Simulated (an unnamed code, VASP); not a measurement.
# Cross-check of V (V wire along [111], 4 atoms a period) between VASP and the unnamed code, part 2 of 2

Aim: how closely do two programs agree when they are given the same cell, functional and k mesh? Of the first pair: The structure shown is the start of the unnamed-code relaxation below; VASP solves that cell, so the two are compared at the walk's first step.

VASP 6.6.1 and the unnamed code.

So far: Set-up; the unnamed code: relaxation, PBE; VASP: single point, PBE, start cell, pair 1.

## Step 3: VASP: single point, PBE, start cell, pair 1 (continued)

Level of this step: PBE, no spin polarisation; plane waves and PAW (V_sv) (VASP).

Numbers of over 12 decimals in the logs are rounded to 6 here.

From OUTCAR (step 3):

```text
ion  position               nearest neighbor table
   1  0.381  0.442  0.000-   4 2.59   3 2.59   2 2.59
   2  0.381  0.675  0.333-   4 2.59   1 2.59
   3  0.619  0.325  0.333-   4 2.59   1 2.59
   4  0.619  0.558  0.667-   1 2.59   2 2.59   3 2.59

  LATTYP: Found a simple orthorhombic cell.
 ALAT       =     2.5894160000
 B/A-ratio  =     3.4424750600
 C/A-ratio  =     4.0402932553

 Subroutine GETGRP returns: Found  2 space group operations
 (whereof  1 operations were pure point group operations)

The static configuration has the point symmetry C_1 .
 The point group associated with its full space group is S_2 .

 Found     16 irreducible k-points:

   k-points           NKPTS =     16   k-points in BZ     NKDIM =     16   number of bands    NBANDS=     32

   dimension x,y,z NGX =    60 NGY =   70 NGZ =   18
   dimension x,y,z NGXF=   120 NGYF=  140 NGZF=   36

   ENCUT  =  400.0 eV  29.40 Ry    5.42 a.u.  14.54 17.06  4.22*2*pi/ulx,y,z

   NELECT =      52.0000    total number of electrons

 k-points in reciprocal lattice and weights: Automatic mesh
   0.00000000  0.00000000  0.00000000       0.032
   0.00000000  0.00000000  0.03225806       0.065
   0.00000000  0.00000000  0.06451613       0.065
   0.00000000  0.00000000  0.09677419       0.065
   0.00000000  0.00000000  0.12903226       0.065
   0.00000000  0.00000000  0.16129032       0.065
   0.00000000  0.00000000  0.19354839       0.065
   0.00000000  0.00000000  0.22580645       0.065
   0.00000000  0.00000000  0.25806452       0.065
[...]
0.00000000  0.00000000  0.45161290       0.065
   0.00000000  0.00000000  0.48387097       0.065

 average (electrostatic) potential at core
       1 -80.6055       2 -80.6134       3 -80.6134       4 -80.6055

 E-fermi :  -0.3226

 k-point     1 :       0.0000    0.0000    0.0000
  band No.  band energies     occupation
    ...
     23      -1.1356      2.00000
     24      -0.9446      1.99999
     25      -0.7740      1.99976
     26      -0.5434      1.97615
     27      -0.3039      0.81543
     28      -0.1675      0.08619
     29      -0.1474      0.05850
     30       0.2755      0.00001
     31       0.3396      0.00000
     32       0.5292      0.00000

 k-point     2 :       0.0000    0.0000    0.0323
  band No.  band energies     occupation
    ...
     23      -1.1271      2.00000
     24      -0.9375      1.99999
     25      -0.7542      1.99964
     26      -0.5420      1.97547
     27      -0.3142      0.91658
     28      -0.1811      0.11150
     29      -0.1291      0.04094
     30       0.2624      0.00002
     31       0.3286      0.00000
     32       0.5200      0.00000

 k-point     3 :       0.0000    0.0000    0.0645
  band No.  band energies     occupation
    ...
     23      -1.1025      2.00000
     24      -0.9185      1.99999
     25      -0.6963      1.99887
     26      -0.5405      1.97476
     27      -0.3411      1.18304
     28      -0.2072      0.18107
     29      -0.0926      0.01993
     30       0.2246      0.00004
     31       0.2954      0.00001
     32       0.4931      0.00000

  Total       -5.8073980     -7.7330440    -10.2567479      1.6015796      0.0495295      0.1738935
  in kB      -38.5303544    -51.3064410    -68.0504638     10.6260033      0.3286132      1.1537314
  external PRESSURE =     -52.6290864 kB  Pullay stress =       0.0000000 kB

  energy-cutoff  :      400.00
  volume of cell :      241.48
      direct lattice vectors                 reciprocal lattice vectors
     8.914000000  0.000000000  0.000000000     0.112183083  0.000000000  0.000000000
     0.000000000 10.462000000  0.000000000     0.000000000  0.095584018  0.000000000
     0.000000000  0.000000000  2.589416000     0.000000000  0.000000000  0.386187465

 POSITION                                       TOTAL-FORCE (eV/Angst)
 -----------------------------------------------------------------------------------
      3.40000      4.62067      0.00000         1.546534      0.944473     -0.092742
      3.40000      7.06199      0.86314         0.964097     -1.655891     -0.019615
      5.51425      3.40001      0.86314        -0.964097      1.655891      0.019615
      5.51425      5.84133      1.72628        -1.546534     -0.944473      0.092742
 -----------------------------------------------------------------------------------
    total drift:                                0.000019      0.000013     -0.001696

  FREE ENERGIE OF THE ION-ELECTRON SYSTEM (eV)
  ---------------------------------------------------
  free  energy   TOTEN  =       -27.6467283673 eV

  energy  without entropy=      -27.5487130542  energy(sigma->0) =      -27.59772071

 total charge
# of ion       s       p       d       tot
------------------------------------------
    1        2.322   6.107   3.068  11.497
    2        2.328   6.057   3.085  11.470
    3        2.328   6.057   3.085  11.470
    4        2.322   6.107   3.068  11.497
--------------------------------------------------
tot          9.301  24.328  12.306  45.935

[... 3 further parts left out ...]
```

This run has no spin polarisation, so a moment on V, if there is one, isn't seen.

## Step 4: Comparison

Known differences besides the potentials themselves: the cutoff is 420 eV in the unnamed code and 400 eV in VASP. Total energies have different zeros and are not compared.

Forces (eV/Å; atoms numbered as in POSCAR):

| atom | unnamed code x, y, z | VASP x, y, z |
| --- | --- | --- |
| V1 | 1.562, 0.953, -0.091 | 1.547, 0.944, -0.093 |
| V2 | 0.972, -1.672, -0.019 | 0.964, -1.656, -0.020 |
| V3 | -0.972, 1.672, 0.019 | -0.964, 1.656, 0.020 |
| V4 | -1.562, -0.953, 0.091 | -1.547, -0.944, 0.093 |

The forces differ by 10 meV/Å r.m.s., which is 1.0 % of the r.m.s. force of 1.077 eV/Å (both taken over all components).

## Step 5: unnamed code: relaxation, PBE

This run makes the geometry at which the two programs are then compared. The cell compared in this pair holds 221.43 Å³, against 241.48 Å³ for the pair before.

The structure compared here is the end of the unnamed-code relaxation.

This is the run of step 2 again, met here at its other cell.

## Step 6: VASP: single point, PBE, cell relaxed in part, pair 2

The same cell, functional, mesh and smearing now go to VASP, with its own data sets.

Contents of INCAR:

```
SYSTEM = V
PREC = Accurate
ENCUT = 500
EDIFF = 1E-06
NELM = 120
ISMEAR = -1
SIGMA = 0.05
LREAL = .FALSE.
ALGO = Normal
GGA = PE
NBANDS = 32
LASPH = .TRUE.
LORBIT = 11
LWAVE = .FALSE.
LCHARG = .FALSE.
ISIF = 2
GGA_COMPAT = .FALSE.
KPAR = 2
```

Contents of POSCAR:

```
V
1.0
    8.9140000000      0.0000000000      0.0000000000
    0.0000000000     10.4620000000      0.0000000000
    0.0000000000      0.0000000000      2.3744065872
V
4
Direct
    0.3656716568      0.4963764268      0.9960648894
    0.4930366478      0.6829087724      0.3321676437
    0.5069913162      0.3170912276      0.3344990230
    0.6343563072      0.5036235732      0.6706017773
```

Contents of KPOINTS:

```
Automatic mesh
0
Gamma
1 1 31
0 0 0
```

Potentials, in the order of the species: V_sv (PBE family, release 64).

On the command line:

```bash
$ mpirun -np 2 vasp_std
```

The log of the run:

```text
[... set-up lines as in an earlier step ...]
 entering main loop
       N       E                     dE             d eps       ncg     rms          rms(c)
DAV:   1     0.599936895281E+03    0.59994E+03   -0.32331E+04  1432   0.140E+03
DAV:   2    -0.945950522174E+01   -0.60940E+03   -0.60090E+03  1072   0.488E+02
DAV:   3    -0.343961300372E+02   -0.24937E+02   -0.24212E+02  1432   0.107E+02
DAV:   4    -0.350765506166E+02   -0.68042E+00   -0.67350E+00  1352   0.151E+01
[...]
DAV:  19    -0.285944370911E+02   -0.74149E-05   -0.16033E-05  1048   0.270E-02    0.380E-03
DAV:  20    -0.285944385243E+02   -0.14332E-05   -0.20924E-06   856   0.938E-03    0.299E-03
DAV:  21    -0.285944391315E+02   -0.60715E-06   -0.92163E-07   704   0.473E-03
   1 F= -.28594439E+02 E0= -.28557044E+02  d E =-.747901E-01
```

OUTCAR, selected parts (step 6):

```text
  Total        0.0672907     -0.0467604      0.2105625     -0.0012381      0.0026017     -0.1306558
  in kB        0.4868817     -0.3383345      1.5235238     -0.0089585      0.0188244     -0.9453591
  external PRESSURE =       0.5573570 kB  Pullay stress =       0.0000000 kB

 POSITION                                       TOTAL-FORCE (eV/Angst)
 -----------------------------------------------------------------------------------
      3.25960      5.19309      2.36506        -0.041704     -0.001489      0.000447
      4.39493      7.14459      0.78870         0.000486      0.046122      0.000637
      4.51932      3.31741      0.79424        -0.000486     -0.046122     -0.000637
      5.65465      5.26891      1.59228         0.041704      0.001489     -0.000447
 -----------------------------------------------------------------------------------
    total drift:                               -0.000003      0.000000      0.000000

  FREE ENERGIE OF THE ION-ELECTRON SYSTEM (eV)
  ---------------------------------------------------
  free  energy   TOTEN  =       -28.5944391315 eV

  energy  without entropy=      -28.5196490752  energy(sigma->0) =      -28.55704410

[... 1 part as in an earlier step ...]

[... 2 further parts left out ...]
[key lines of the parts left out:]
E-fermi :  -0.3034
```

## Step 7: Side by side

What differs besides the data sets and the points named for the pairs above, as far as they apply: the cutoff is 420 eV in the unnamed code and 500 eV in VASP; the unnamed code's pressure holds a Pulay correction, VASP's none. Total energies have different zeros and are not compared.

Compared:

```csv
quantity,unnamed code,VASP,difference
pressure (GPa),-0.03,0.06,-0.08
```

Forces (eV/Å; atoms numbered as in POSCAR):

| atom | unnamed code x, y, z | VASP x, y, z |
| --- | --- | --- |
| V1 | -0.001, 0.001, 0.005 | -0.042, -0.001, 0.000 |
| V2 | 0.002, 0.001, 0.000 | 0.000, 0.046, 0.001 |
| V3 | -0.002, -0.001, 0.000 | 0.000, -0.046, -0.001 |
| V4 | 0.001, -0.001, -0.005 | 0.042, 0.001, 0.000 |

The forces differ by 25 meV/Å r.m.s., where the r.m.s. force is 0.002 eV/Å in the unnamed code and 0.025 eV/Å in VASP: the atoms lie near their places of rest in the unnamed code, so a percentage would say little (all taken over all components).

## Step 8: What came out

```json
{
  "r.m.s. force difference (single point, PBE, start cell, pair 1)": "0.95 % of the r.m.s. force",
  "r.m.s. force difference (single point, PBE, cell relaxed in part, pair 2)": "25 meV/Å"
}
```

In words: The r.m.s. force difference is 25 meV/Å (single point, PBE, cell relaxed in part, pair 2), beyond the 12 meV/Å picked in this series as the mark of a large difference. What causes the difference of the single point, PBE, cell relaxed in part, pair 2 pair stays open here. Such differences can come from data sets, numerical settings and the points named under the comparisons, not from the functional's error against experiment.

[Lines on the potential files, build, host, timing and source positions are cut from VASP's logs without a mark.]

[Logs are printed without paths, hosts, clocks, repeated set-up lines and the standing remarks that a program may print on its own settings, such as how far it seeks lower states.]

[Hosts, paths, dates, database ids (printed as entryN), source tags and the programs' standing remarks are cut or masked in the printed files.]

[VASP runs that did not converge can be left out without a line of their own.]
